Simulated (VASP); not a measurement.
Here is the system:

```
CELL_PARAMETERS angstrom
      0.00000     3.36456     3.36456
      3.36456     0.00000     3.36456
      3.36456     3.36456     0.00000
ATOMIC_POSITIONS crystal
  Sn 0.00000 0.00000 0.00000
  Sn 0.25000 0.25000 0.25000
```

All values below come from RPBE GGA, VASP's PBE PAW potentials (set 64) (plane waves; VASP). Numerical set-up: 520 eV cut-off, 9×9×9 Γ-centred mesh, first-order Methfessel-Paxton smearing of 0.10 eV, potentials Sn_d.

Unless said otherwise, spin-orbit coupling is left out, though it shifts the bands of the heavy elements here.

Q: Predict the energy per atom (σ→0), band gap (on the k-mesh) with the smallest direct gap where there is one.

A: 
band gap (on the k-mesh): none (metal, semimetal or under 0.01 eV)
energy per atom (σ→0): -3.517 eV/atom

The absolute energy has meaning only against runs of the same code, potentials and settings.

The compound is Sn in the diamond structure, grey tin, stable below 13 °C. It was relaxed first, which changed the volume by +12 %.
